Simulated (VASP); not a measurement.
## A VASP 6.6.1 single-point calculation on CaTiN₂

INCAR

```
NBANDS = 24
GGA = PE
LREAL = .FALSE.
NELM = 63
IBRION = -1
ISIF = 2
EDIFF = 1E-7
NSW = 0
LCHARG = .FALSE.
LWAVE = .FALSE.
ISMEAR = -1
SIGMA = 0.005
ENCUT = 520
LASPH = .TRUE.
PREC = Accurate
```

KPOINTS

```
KPOINTS created by Atomic Simulation Environment
0
Gamma
12 12 4
0 0 0
```

POSCAR

```
Ca Ti N
 1.0000000000000000
     3.3885364077981142    0.0000000000000000    0.0000000000000000
    -1.6942682038990571    2.9345586108016333    0.0000000000000000
     0.0000000000000000    0.0000000000000000    5.8173264995000000
 Ca  Ti  N
   1   1   2
Cartesian
 -0.0000000000000001  1.9563724072010891 -0.0314488219093816
  1.6942682038990575  0.9781862036005445  3.0077054786635977
 -0.0000000000000001  1.9563724072010891  2.4334214938043681
  1.6942682038990575  0.9781862036005445  4.7706432224029500
```

The recommended PBE PAW datasets give the neutral cell 32 valence electrons.

Command

```
mpirun -np 1 vasp_std
```

Problem. How does this run end, and what does it give?

Solution. It converged. Results: gap between bands v and c on the k mesh 1.74 eV; least direct gap on the k mesh 1.76 eV; pressure 6.3 GPa; largest force 0.34 eV/Å. Band v is the last that the valence electrons fill when counted band by band, and c is the next.

OSZICAR

```
N       E                     dE             d eps       ncg     rms          rms(c)
DAV:   1     0.357653260975E+03    0.35765E+03   -0.16161E+04  3312   0.145E+03
DAV:   2     0.282432168161E+01   -0.35483E+03   -0.33348E+03  3552   0.437E+02
DAV:   3    -0.394722453711E+02   -0.42297E+02   -0.41600E+02  5672   0.130E+02
DAV:   4    -0.418007811517E+02   -0.23285E+01   -0.23250E+01  4456   0.278E+01
DAV:   5    -0.419106712795E+02   -0.10989E+00   -0.10989E+00  4728   0.550E+00    0.232E+01
DAV:   6    -0.320557689845E+02    0.98549E+01   -0.63083E+01  4608   0.635E+01    0.124E+01
DAV:   7    -0.316635857355E+02    0.39218E+00   -0.17979E+01  4480   0.384E+01    0.806E+00
DAV:   8    -0.312747927192E+02    0.38879E+00   -0.99579E-01  4216   0.919E+00    0.490E+00
DAV:   9    -0.313040046611E+02   -0.29212E-01   -0.99945E-01  4984   0.113E+01    0.340E+00
DAV:  10    -0.311855060806E+02    0.11850E+00   -0.20325E-01  4368   0.442E+00    0.160E+00
DAV:  11    -0.311606090007E+02    0.24897E-01   -0.71678E-02  4624   0.282E+00    0.484E-01
DAV:  12    -0.311585305760E+02    0.20784E-02   -0.14223E-02  4480   0.754E-01    0.174E-01
DAV:  13    -0.311588465215E+02   -0.31595E-03   -0.14007E-03  4704   0.354E-01    0.893E-02
DAV:  14    -0.311588687293E+02   -0.22208E-04   -0.61526E-04  4096   0.192E-01    0.539E-02
DAV:  15    -0.311588462952E+02    0.22434E-04   -0.92703E-05  4512   0.590E-02    0.209E-02
DAV:  16    -0.311588409363E+02    0.53589E-05   -0.26750E-05  4856   0.430E-02    0.424E-03
DAV:  17    -0.311588417420E+02   -0.80570E-06   -0.23639E-06  4392   0.124E-02    0.529E-03
DAV:  18    -0.311588413362E+02    0.40578E-06   -0.73460E-07  3904   0.788E-03    0.155E-03
DAV:  19    -0.311588412676E+02    0.68535E-07   -0.14464E-07  2960   0.270E-03
   1 F= -.31158841E+02 E0= -.31158841E+02  d E =-.283585E-13
```

On sound settings PBE gives a gap of 1.74 eV on its mesh and a pressure of 6.3 GPa for the intended cell.

Cost: the VASP run behind this (4 atoms in its input) took 2.2 min of wall time on one MPI rank of Intel Xeon Platinum 8488C. The host was shared, so the time is rough.
